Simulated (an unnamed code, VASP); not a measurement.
**Sr2CaCoO6: VASP beside the unnamed code**

POSCAR

```
Sr2CaCoO6
1.0
    0.0000000000      3.9921990000      3.9921990000
    3.9921990000      0.0000000000      3.9921990000
    3.9921990000      3.9921990000      0.0000000000
Ca Sr O Co
1 2 6 1
Direct
    0.0000000000      0.0000000000      0.0000000000
    0.2500000000      0.2500000000      0.2500000000
    0.7500000000      0.7500000000      0.7500000000
    0.7500000000      0.2500000000      0.2500000000
    0.2500000000      0.7500000000      0.2500000000
    0.2500000000      0.7500000000      0.7500000000
    0.7500000000      0.2500000000      0.7500000000
    0.2500000000      0.2500000000      0.7500000000
    0.7500000000      0.7500000000      0.2500000000
    0.5000000000      0.5000000000      0.5000000000
```

The input INCAR.step1:

```
PREC = Accurate
ENCUT = 520
ISMEAR = 0
SIGMA = 0.0503
LREAL = F
LASPH = T
NELM = 60
NBANDS = 48
GGA = PE
ALGO = Normal
EDIFF = 1E-4
LWAVE = T
LCHARG = F
```

File INCAR.step2:

```
PREC = Accurate
ENCUT = 520
EDIFF = 1E-7
ISMEAR = 0
SIGMA = 0.0503
LREAL = F
LASPH = T
NELM = 60
ALGO = Normal
ISIF = 2
LWAVE = F
LCHARG = F
METAGGA = R2SCAN
LMIXTAU = T
NBANDS = 48
ISTART = 1
```

File KPOINTS:

```
regular mesh
0
Gamma
  4 4 4
```

Input for the unnamed code:

```yaml
crystal:
  lattice:
    - [0.0, 3.992199, 3.992199]
    - [3.992199, 0.0, 3.992199]
    - [3.992199, 3.992199, 0.0]
  atoms:
    - { symbol: Ca, position: [0.0, 0.0, 0.0] }
    - { symbol: Sr, position: [0.25, 0.25, 0.25] }
    - { symbol: Sr, position: [0.75, 0.75, 0.75] }
    - { symbol: O, position: [0.75, 0.25, 0.25] }
    - { symbol: O, position: [0.25, 0.75, 0.25] }
    - { symbol: O, position: [0.25, 0.75, 0.75] }
    - { symbol: O, position: [0.75, 0.25, 0.75] }
    - { symbol: O, position: [0.25, 0.25, 0.75] }
    - { symbol: O, position: [0.75, 0.75, 0.25] }
    - { symbol: Co, position: [0.5, 0.5, 0.5] }
  symmetry: { tolerance: 0.0003 }
kpoints:
  mp_grid: { grid: [4, 4, 4], shift: [0, 0, 0] }
magnetization:
  spin_polarized: false
scf:
  occupations: { method: gaussian, width: 0.0503 }
hamiltonian:
  pseudopotentials: { kind: paw }
  xc: r2scan
basis:
  ecutwfc: 500
output:
  forces: true
  stress: true
  eigenvalues: true
  write_density: true
  write_potential: true
  elf: true
  volumetric_format: npy
```

The cell was built by a generator and needn't be a form met in nature.

Alike in both runs: task single point; functional r2SCAN; k mesh 4 × 4 × 4; occupations gaussian, width 0.0503 eV; no spin polarisation.

|  | VASP | unnamed code |
| --- | --- | --- |
| version | VASP 6.6.1 | unnamed code |
| potentials or method | VASP PAW PBE potentials, release 64 (Ca_sv, Sr_sv, O, Co) | PAW plane waves |
| plane-wave cutoff (eV) | 520 | 500 |
| valence electrons in the cell | 75 | 83 |

```tsv
	VASP	unnamed code	unnamed code less VASP
gap on the k mesh at the Fermi level (eV)	none	none	-
pressure (GPa)	3.1	1.9	-1.17
rms of the force components (eV/Å)	2.321	2.302	-0.0191
```

A gap of «none» marks a metal or a gap that the smearing closes. The functional is the same, so the differences come from potentials, cutoffs and numerics. The two sets of potentials don't hold the same shells in valence.

Caveats: the PAW data sets were made with another functional, which shifts forces and pressure a little (VASP); an odd number of electrons without spin polarisation forces a metal; a magnetic or distorted state may lie lower; the run has no spin polarisation; semilocal functionals often make such compounds metallic where correlation or magnetic order opens a gap, which also shifts bond lengths. Spin polarisation is off, so any magnetic state and its effect on volume and gap are missing. With open d or f shells a metallic result of r2SCAN can be an artefact of self-interaction; +U or a hybrid may open a gap.

Cost of the runs:

- unnamed code: 8.4 s of wall time on 1 thread of an Intel Xeon 6975P-C (Granite Rapids), started by `dft run input.yaml --threads 1 --pin off --max-ram 2560MiB --backend cpu --events-out ev --progress --plain --runs-dir out`.

Each run was timed once on a host shared with other jobs, which can slow it. A time includes anything else that the run computed. The unnamed code was a development build.
